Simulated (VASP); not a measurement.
A run of VASP 6.6.1 is set up as follows.

File INCAR:

```
SYSTEM = K2NaYBr6
  PREC = Accurate
  ENCUT = 520
  EDIFF = 1E-7
  ISMEAR = 0
  SIGMA = 0.1
  LREAL = .False.
  LASPH = .True.
  NELM = 60
  ALGO = Fast
  ISIF = 2
  LWAVE = .False.
  LCHARG = .False.
  GGA = CA
  NBANDS = 50
```

File KPOINTS:

```
Automatic mesh
0
Gamma
  3 2 2
  0 0 0
```

Contents of POSCAR:

```
K2NaYBr6
1.0
    0.3264812400      5.0739569700      5.7556486300
    5.8534495600      0.0182118600      6.0639180100
    5.8778114600      5.4065872400     -0.0061500300
Na Br Y K
1 6 1 2
Direct
    0.4609261009      0.5426430160      0.5099875646
    0.7940061230      0.2750868974      0.1994535935
    0.2186691339      0.7814873395      0.2412758415
    0.2506126349      0.7115802144      0.7941987958
    0.7500024058      0.2731781159      0.7045520242
    0.2013642635      0.2408884408      0.7797851358
    0.7989838034      0.7814145817      0.2533303335
    0.9746481922      0.0162323333     -0.0037283425
    0.2404546471      0.2588054605      0.2656171213
    0.7649766125      0.7529286339      0.7478167233
```

Potentials or basis: VASP PAW LDA potentials, release 64 (Na_pv, Br, Y_sv, K_sv).

Launch:

```console
$ cat potpaw_LDA.64/Na_pv/POTCAR potpaw_LDA.64/Br/POTCAR potpaw_LDA.64/Y_sv/POTCAR potpaw_LDA.64/K_sv/POTCAR > POTCAR
$ mpirun -np 1 vasp_std > vasp.out
```

(1) Predict the largest force.

(2) Predict the band gap on the k mesh.

Results:

(1) 2.913 eV/Å.

(2) 3.23 eV, direct.

Caveat: the k mesh is coarse (spacing up to 0.48 Å⁻¹), so the values aren't converged; an odd mesh through Γ misses points on the zone boundary, where band edges often lie; forces of over 1 eV/Å show positions far from the minimum, so gaps and moduli don't describe the material at rest.

Cost: the LDA single point behind this (10 atoms in its input) needed 7.6 min (wall time) on one MPI rank of Intel Xeon 6975P-C (Granite Rapids). The host was shared, so the time is rough.
